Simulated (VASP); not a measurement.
# CuPd2F: a set of VASP runs, part 4 of 5

Aim: see what CuPd2F gives as the level of theory, the job and the settings change. The cell is generated by rule, not measured, and may not be a known phase.

VASP 6.6.1, plane waves and PAW; the level of theory is named at each step.

Still holding for the runs below: The k-mesh is coarse for a metal.

So far, pressure (GPa): step 2 (rough relaxation of the start cell) 0.221; step 3 (second relaxation) 0.230; step 4 (reference run) 0.335.

## Step 5: Total energy, forces and stress (rev-vdW-DF2 + U, through ASE)

This step: rev-vdW-DF2, DFT+U (Cu d 6 eV, Pd d 3.5 eV), spin-polarised from a ferromagnetic start (one magnetic atom a cell); plane waves and PAW (Cu, Pd, F); invented cell (VASP 6.6.1).

A single point gives energy, forces and stress at these settings. rev-vdW-DF2 revises the exchange of vdW-DF2 for solids. LUSE_VDW switches on a nonlocal correlation term for dispersion. A Hubbard U penalises fractional filling of the localised shell, which semilocal functionals favour.

The input, run.py:

```python
import numpy as np
from ase.calculators.vasp import Vasp
from ase import Atoms
from ase.dft.bandgap import bandgap

atoms = Atoms(['Cu', 'Pd', 'Pd', 'F'],
              cell=[[4.56476561, 0.0, 0.0], [-2.2823828, 3.95320298, 0.0], [-0.0, 0.0, 3.74109621]],
              scaled_positions=[[0.0, 0.0, 0.5], [0.33333333, 0.66666667, 0.0], [0.66666667, 0.33333333, 0.0], [0.0, 0.0, 0.0]],
              pbc=True)

calc = Vasp(
    pp='PBE',
    prec='Accurate',
    encut=520,
    ediff=1e-06,
    nelm=100,
    ismear=0,
    sigma=0.05,
    lreal=False,
    algo='Normal',
    gga='MK',
    aggac=0.0,
    luse_vdw=True,
    param1=0.1234,
    param2=0.711357,
    zab_vdw=-1.8867,
    lasph=True,
    nbands=27,
    ispin=2,
    ldau=True,
    ldautype=4,
    ldaul=[2, 2, -1],
    ldauu=[6.0, 3.5, 0.0],
    ldauj=[0.5, 0.9, 0.0],
    ldauprint=1,
    lmaxmix=4,
    lorbit=11,
    lwave=False,
    lcharg=False,
    kpar=2,
    isif=2,
    pp_version='64',
    setups={'Cu': '', 'Pd': '', 'F': ''},
    kpts=(7, 7, 7),
    gamma=True,
    txt='vasp.out',
    magmom=[0.6, 0.0, 0.0, 0.0],
)
atoms.calc = calc

print("energy (eV):", round(atoms.get_potential_energy(), 6))
print("Fermi level (eV):", round(calc.get_fermi_level(), 4))
print("forces (eV/A):")
print(np.round(atoms.get_forces(), 4))
print("stress (GPa, Voigt, tension positive):", np.round(atoms.get_stress() * 160.21766, 3))
print("magnetic moment (muB):", round(atoms.get_magnetic_moment(), 3))
gap, p1, p2 = bandgap(calc, direct=False)
print("gap on the mesh (eV):", round(gap, 4))
```

PAW data sets: Cu, Pd and F (PBE family, release 64).

The run is started by

```console
$ export ASE_VASP_COMMAND="mpirun -np 2 vasp_std"
$ python run.py
```

Output:

```text
energy (eV): -1.401631
Fermi level (eV): 3.921
forces (eV/A):
[[-0.  0.  0.]
 [-0.  0. -0.]
 [ 0.  0.  0.]
 [ 0.  0.  0.]]
stress (GPa, Voigt, tension positive): [ 2.988  2.988  3.936 -0.     0.     0.   ]
magnetic moment (muB): 0.733
gap on the mesh (eV): 0.0
```

It took 2.3 min on 2 MPI ranks of Intel Xeon Platinum 8259CL at 2.50GHz (Skylake/Cascade Lake), shared host; peak memory 0.97 GiB; 4.6 min of CPU time.

The INCAR that ASE wrote:

```
AGGAC = 0.000000
ENCUT = 520.000000
PARAM1 = 0.123400
PARAM2 = 0.711357
SIGMA = 0.050000
ZAB_VDW = -1.886700
EDIFF = 1.00e-06
ALGO = Normal
GGA = MK
PREC = Accurate
ISIF = 2
ISMEAR = 0
ISPIN = 2
KPAR = 2
LDAUPRINT = 1
LDAUTYPE = 4
LMAXMIX = 4
LORBIT = 11
NBANDS = 27
NELM = 100
LDAUL = 2 2 -1
MAGMOM = 1*0.6000 3*0.0000
LDAUU = 6.0 3.5 0.0
LDAUJ = 0.5 0.9 0.0
LASPH = .TRUE.
LCHARG = .FALSE.
LDAU = .TRUE.
LUSE_VDW = .TRUE.
LWAVE = .FALSE.
LREAL = .FALSE.
```

The KPOINTS that ASE wrote:

```
KPOINTS created by Atomic Simulation Environment
0
Gamma
7 7 7
0 0 0
```

VASP's own log, vasp.out:

```text
[banner, memory and clock lines left out]
running    2 mpi-ranks, on    1 nodes
 distrk:  each k-point on    1 cores,    2 groups
 distr:  one band on    1 cores,    1 groups

 POSCAR found type information on POSCAR CuPdF
 POSCAR found :  3 types and       4 ions
|                                                                             |
|               ----> ADVICE to this user running VASP <----                  |
|                                                                             |
|     You have switched on vdW-DFT.                                           |
|     This routine was written and supplied by Jiri Klimes. We recommend      |
|     that you carefully read and cite the following publications:            |
|       J. Klimes, D.R. Bowler, A. Michelides                                 |
|          J. Phys.: Cond Matt. 22 022201 (2010)                              |
|       J. Klimes, D.R. Bowler, A. Michelides                                 |
|          Phys. Rev. B. 83, 195131 (2011)                                    |
|     and references therein.                                                 |
|                                                                             |

|                                                                             |
|               ----> ADVICE to this user running VASP <----                  |
|                                                                             |
|     You enforced a specific xc type in the INCAR file but a different       |
|     [... a line on the potential file left out ...]
|     I HOPE YOU KNOW WHAT YOU ARE DOING!                                     |
|                                                                             |

 LDA part: xc-table for (Slater+PW92), standard interpolation
 POSCAR, INCAR and KPOINTS ok, starting setup
 FFT: planning ... GRIDC
 FFT: planning ... GRID_SOFT
 FFT: planning ... GRID
 WAVECAR not read
 entering main loop
       N       E                     dE             d eps       ncg     rms          rms(c)
DAV:   1     0.319581911556E+03    0.31958E+03   -0.17821E+04  3464   0.165E+03
DAV:   2     0.239311050205E+02   -0.29565E+03   -0.27526E+03  3682   0.360E+02
DAV:   3    -0.130064338709E+01   -0.25232E+02   -0.24164E+02  3853   0.114E+02
DAV:   4    -0.193124584959E+01   -0.63060E+00   -0.62858E+00  3860   0.170E+01
DAV:   5    -0.194979969199E+01   -0.18554E-01   -0.18552E-01  4522   0.307E+00    0.865E+00
DAV:   6    -0.218306199214E+01   -0.23326E+00   -0.16017E+01  4183   0.114E+02    0.790E+00
DAV:   7    -0.137237767707E+01    0.81068E+00   -0.30799E+00  4217   0.490E+01    0.303E+00
DAV:   8    -0.135862799699E+01    0.13750E-01   -0.35473E-01  4875   0.131E+01    0.178E+00
DAV:   9    -0.137985987652E+01   -0.21232E-01   -0.82196E-02  4895   0.413E+00    0.993E-01
DAV:  10    -0.139619650684E+01   -0.16337E-01   -0.46506E-02  4546   0.491E+00    0.808E-01
DAV:  11    -0.139936704238E+01   -0.31705E-02   -0.45534E-03  4737   0.926E-01    0.708E-01
DAV:  12    -0.140224298637E+01   -0.28759E-02   -0.19194E-02  4441   0.313E+00    0.271E-01
DAV:  13    -0.140250720753E+01   -0.26422E-03   -0.23756E-03  4991   0.628E-01    0.107E-01
DAV:  14    -0.140255365665E+01   -0.46449E-04   -0.28527E-04  5052   0.401E-01    0.768E-02
DAV:  15    -0.140267912597E+01   -0.12547E-03   -0.19334E-04  4659   0.257E-01    0.269E-02
DAV:  16    -0.140268875054E+01   -0.96246E-05   -0.54000E-05  5160   0.249E-01    0.148E-02
DAV:  17    -0.140268912041E+01   -0.36987E-06   -0.13120E-05  5107   0.771E-02    0.491E-03
DAV:  18    -0.140268899685E+01    0.12356E-06   -0.62836E-07  1797   0.178E-02
   1 F= -.14026890E+01 E0= -.14016307E+01  d E =-.211657E-02  mag=     0.7318
```

OUTCAR, selected parts (step 5):

```text
   k-points           NKPTS =     32   k-points in BZ     NKDIM =     32   number of bands    NBANDS=     27

   NELECT =      38.0000    total number of electrons

atom =   1  type =  1  l = 2

 onsite density matrix

spin component  1

  0.9543  0.0000 -0.0000 -0.0000  0.0000
  0.0000  0.9698 -0.0000  0.0000  0.0000
 -0.0000 -0.0000  0.9032 -0.0000 -0.0000
 -0.0000  0.0000 -0.0000  0.9698 -0.0000
  0.0000  0.0000 -0.0000 -0.0000  0.9543

spin component  2

  0.9547  0.0000 -0.0000 -0.0000  0.0000
  0.0000  0.9696 -0.0000  0.0000  0.0000
 -0.0000 -0.0000  0.8933 -0.0000 -0.0000
 -0.0000  0.0000 -0.0000  0.9696 -0.0000
  0.0000  0.0000 -0.0000 -0.0000  0.9547

 occupancies and eigenvectors

  o =  0.8933  v =  0.0000  0.0000  0.0000  0.0000  0.0000 -0.0000  0.0000 -1.0000 -0.0000 -0.0000      0.0000  0.0000  0.0000  0.0000  0.0000  0.0000  0.0000  0.0000  0.0000  0.0000
  o =  0.9032  v = -0.0000 -0.0000 -1.0000 -0.0000 -0.0000  0.0000  0.0000  0.0000  0.0000  0.0000      0.0000  0.0000  0.0000  0.0000  0.0000  0.0000  0.0000  0.0000  0.0000  0.0000
  o =  0.9543  v =  0.9592  0.0000 -0.0000 -0.0000 -0.2827  0.0000  0.0000  0.0000  0.0000  0.0000      0.0000  0.0000  0.0000  0.0000  0.0000  0.0000  0.0000  0.0000  0.0000  0.0000
  o =  0.9543  v = -0.2827  0.0000  0.0000 -0.0000 -0.9592  0.0000  0.0000  0.0000  0.0000  0.0000      0.0000  0.0000  0.0000  0.0000  0.0000  0.0000  0.0000  0.0000  0.0000  0.0000
  o =  0.9547  v =  0.0000  0.0000  0.0000  0.0000  0.0000  0.9955  0.0000 -0.0000  0.0000 -0.0951      0.0000  0.0000  0.0000  0.0000  0.0000  0.0000  0.0000  0.0000  0.0000  0.0000
  o =  0.9547  v =  0.0000  0.0000  0.0000  0.0000  0.0000 -0.0951  0.0000  0.0000 -0.0000 -0.9955      0.0000  0.0000  0.0000  0.0000  0.0000  0.0000  0.0000  0.0000  0.0000  0.0000
  o =  0.9696  v =  0.0000  0.0000  0.0000  0.0000  0.0000 -0.0000 -0.7468 -0.0000  0.6650 -0.0000      0.0000  0.0000  0.0000  0.0000  0.0000  0.0000  0.0000  0.0000  0.0000  0.0000
  o =  0.9696  v =  0.0000  0.0000  0.0000  0.0000  0.0000 -0.0000 -0.6650 -0.0000 -0.7468 -0.0000      0.0000  0.0000  0.0000  0.0000  0.0000  0.0000  0.0000  0.0000  0.0000  0.0000
  o =  0.9698  v = -0.0000 -0.7468  0.0000  0.6650 -0.0000  0.0000  0.0000  0.0000  0.0000  0.0000      0.0000  0.0000  0.0000  0.0000  0.0000  0.0000  0.0000  0.0000  0.0000  0.0000
  o =  0.9698  v = -0.0000 -0.6650  0.0000 -0.7468 -0.0000  0.0000  0.0000  0.0000  0.0000  0.0000      0.0000  0.0000  0.0000  0.0000  0.0000  0.0000  0.0000  0.0000  0.0000  0.0000

atom =   2  type =  2  l = 2

 onsite density matrix

spin component  1

  0.9357 -0.0000 -0.0000  0.0000  0.0000
 -0.0000  0.9361  0.0000  0.0000  0.0000
 -0.0000  0.0000  0.9247  0.0000 -0.0000
  0.0000  0.0000  0.0000  0.9361 -0.0000
  0.0000  0.0000 -0.0000 -0.0000  0.9357

spin component  2

  0.7820  0.0000 -0.0000  0.0000  0.0000
  0.0000  0.9280 -0.0000  0.0000  0.0000
 -0.0000 -0.0000  0.8325  0.0000 -0.0000
  0.0000  0.0000  0.0000  0.9280  0.0000
  0.0000  0.0000 -0.0000  0.0000  0.7820

 occupancies and eigenvectors

  o =  0.7820  v =  0.0000  0.0000  0.0000  0.0000  0.0000  0.9984  0.0000  0.0000  0.0000 -0.0573      0.0000  0.0000  0.0000  0.0000  0.0000  0.0000  0.0000  0.0000  0.0000  0.0000
  o =  0.7820  v =  0.0000  0.0000  0.0000  0.0000  0.0000 -0.0573  0.0000 -0.0000  0.0000 -0.9984      0.0000  0.0000  0.0000  0.0000  0.0000  0.0000  0.0000  0.0000  0.0000  0.0000
  o =  0.8325  v =  0.0000  0.0000  0.0000  0.0000  0.0000 -0.0000 -0.0000  1.0000 -0.0000 -0.0000      0.0000  0.0000  0.0000  0.0000  0.0000  0.0000  0.0000  0.0000  0.0000  0.0000
  o =  0.9247  v =  0.0000  0.0000  1.0000 -0.0000  0.0000  0.0000  0.0000  0.0000  0.0000  0.0000      0.0000  0.0000  0.0000  0.0000  0.0000  0.0000  0.0000  0.0000  0.0000  0.0000
  o =  0.9280  v =  0.0000  0.0000  0.0000  0.0000  0.0000  0.0000 -0.7468 -0.0000  0.6650 -0.0000      0.0000  0.0000  0.0000  0.0000  0.0000  0.0000  0.0000  0.0000  0.0000  0.0000
[...]
-0.0000  0.0000  0.9247  0.0000 -0.0000
  0.0000  0.0000  0.0000  0.9361  0.0000
  0.0000  0.0000 -0.0000  0.0000  0.9357

spin component  2

  0.7820  0.0000 -0.0000  0.0000  0.0000
  0.0000  0.9280  0.0000  0.0000  0.0000
 -0.0000  0.0000  0.8325  0.0000 -0.0000
  0.0000  0.0000  0.0000  0.9280  0.0000
  0.0000  0.0000 -0.0000  0.0000  0.7820

 occupancies and eigenvectors

  o =  0.7820  v =  0.0000  0.0000  0.0000  0.0000  0.0000  0.9974  0.0000  0.0000 -0.0000 -0.0722      0.0000  0.0000  0.0000  0.0000  0.0000  0.0000  0.0000  0.0000  0.0000  0.0000
  o =  0.7820  v =  0.0000  0.0000  0.0000  0.0000  0.0000 -0.0722  0.0000 -0.0000 -0.0000 -0.9974      0.0000  0.0000  0.0000  0.0000  0.0000  0.0000  0.0000  0.0000  0.0000  0.0000
  o =  0.8325  v =  0.0000  0.0000  0.0000  0.0000  0.0000 -0.0000 -0.0000  1.0000 -0.0000 -0.0000      0.0000  0.0000  0.0000  0.0000  0.0000  0.0000  0.0000  0.0000  0.0000  0.0000
  o =  0.9247  v =  0.0000 -0.0000  1.0000 -0.0000  0.0000  0.0000  0.0000  0.0000  0.0000  0.0000      0.0000  0.0000  0.0000  0.0000  0.0000  0.0000  0.0000  0.0000  0.0000  0.0000
  o =  0.9280  v =  0.0000  0.0000  0.0000  0.0000  0.0000  0.0000 -0.7468 -0.0000  0.6650 -0.0000      0.0000  0.0000  0.0000  0.0000  0.0000  0.0000  0.0000  0.0000  0.0000  0.0000
  o =  0.9280  v =  0.0000  0.0000  0.0000  0.0000  0.0000  0.0000  0.6650  0.0000  0.7468  0.0000      0.0000  0.0000  0.0000  0.0000  0.0000  0.0000  0.0000  0.0000  0.0000  0.0000
  o =  0.9357  v =  0.9950  0.0000 -0.0000 -0.0000 -0.1002  0.0000  0.0000  0.0000  0.0000  0.0000      0.0000  0.0000  0.0000  0.0000  0.0000  0.0000  0.0000  0.0000  0.0000  0.0000
  o =  0.9357  v =  0.1002 -0.0000 -0.0000 -0.0000  0.9950  0.0000  0.0000  0.0000  0.0000  0.0000      0.0000  0.0000  0.0000  0.0000  0.0000  0.0000  0.0000  0.0000  0.0000  0.0000
  o =  0.9361  v = -0.0000  0.7468  0.0000 -0.6650  0.0000  0.0000  0.0000  0.0000  0.0000  0.0000      0.0000  0.0000  0.0000  0.0000  0.0000  0.0000  0.0000  0.0000  0.0000  0.0000
  o =  0.9361  v =  0.0000  0.6650  0.0000  0.7468  0.0000  0.0000  0.0000  0.0000  0.0000  0.0000      0.0000  0.0000  0.0000  0.0000  0.0000  0.0000  0.0000  0.0000  0.0000  0.0000

 E-fermi :   3.9210

 spin component 1
 k-point     1 :       0.0000    0.0000    0.0000
  band No.  band energies     occupation
    ...
     16       2.7044      1.00000
     17       2.7802      1.00000
     18       2.7802      1.00000
     19       3.1290      1.00000
     20       3.1290      1.00000
     21      10.7079      0.00000
     22      10.7079      0.00000
     23      10.9781      0.00000
     24      11.7723      0.00000
     25      11.8786      0.00000
    ...

 k-point     2 :       0.1429   -0.0000    0.0000
  band No.  band energies     occupation
    ...
     16       2.6838      1.00000
     17       2.6953      1.00000
     18       2.8542      1.00000
     19       3.0450      1.00000
     20       3.1463      1.00000
     21       9.0261      0.00000
     22       9.9305      0.00000
     23      10.5671      0.00000
     24      12.0339      0.00000
     25      12.8200      0.00000
    ...

Total vdW correction in eV:      7.9613742

  Total       -1.2589722     -1.2589722     -1.6583187     -0.0000000      0.0000000     -0.0000000
  in kB      -29.8785998    -29.8785998    -39.3561053     -0.0000000      0.0000000     -0.0000000
  external PRESSURE =     -33.0377683 kB  Pullay stress =       0.0000000 kB

 POSITION                                       TOTAL-FORCE (eV/Angst)
 -----------------------------------------------------------------------------------
      0.00000      0.00000      1.87055        -0.000000      0.000000      0.000000
     -0.00000      2.63547      0.00000        -0.000000      0.000000     -0.000000
      2.28238      1.31773      0.00000         0.000000      0.000000      0.000000
      0.00000      0.00000      0.00000         0.000000      0.000000      0.000000
 -----------------------------------------------------------------------------------
    total drift:                                0.000000      0.000000     -0.000000

  FREE ENERGIE OF THE ION-ELECTRON SYSTEM (eV)
  ---------------------------------------------------
  free  energy   TOTEN  =        -1.4026889969 eV

  energy  without entropy=       -1.4005724274  energy(sigma->0) =       -1.40163071

Total vdW correction in eV:      7.9613937

 magnetization (x)
# of ion       s       p       d       tot
------------------------------------------
    1        0.003  -0.002   0.009   0.010
    2       -0.007  -0.000   0.413   0.406
    3       -0.007  -0.000   0.413   0.406
    4        0.002  -0.000   0.000   0.002
--------------------------------------------------
tot         -0.010  -0.002   0.835   0.823

[... 3 parts as in an earlier step ...]

[... 18 further parts left out ...]
```

The magnetic state follows from one typed start and may not be the lowest. The PAW data sets were made with PBE, which is usual practice but a small mismatch for other functionals. At this level the cell is under a tension of 3.3 GPa, so at these settings it is away from equilibrium.

This step gave:

```
SCF cycles                                        : 18
bands                                             : 27
free energy (TOTEN)                               : -1.403 eV
energy at zero smearing                           : -1.402 eV
Fermi energy                                      : 3.921 eV
pressure                                          : -3.304 GPa
moment of the cell, from the last line of the log : 0.7318 μB
```

Spin moment in the PAW sphere by atom:

```
atom  spin moment in the PAW sphere (μB)
 Cu1                               0.010
 Pd2                               0.406
 Pd3                               0.406
  F4                               0.002
```

The pressure is -3.30 GPa and the largest force 0.000 eV/Å, so the cell is not at a minimum at these settings.

(Continued in part 5 of 5.)

[Lines on the potential files, build, host, timing and source positions are cut from VASP's logs without a mark.]

[Logs are printed without paths, hosts, clocks, repeated set-up lines and the standing remarks that a program may print on its own settings, such as how far it seeks lower states.]

[Hosts, paths, dates, database ids (printed as entryN), source tags and the programs' standing remarks are cut or masked in the printed files.]

[A measured line is paired with the nearest computed mode of its activity, which favours agreement.]

[In band tables of VASP the shares of atoms and orbitals are scaled to a sum of 1 inside the atoms' spheres.]
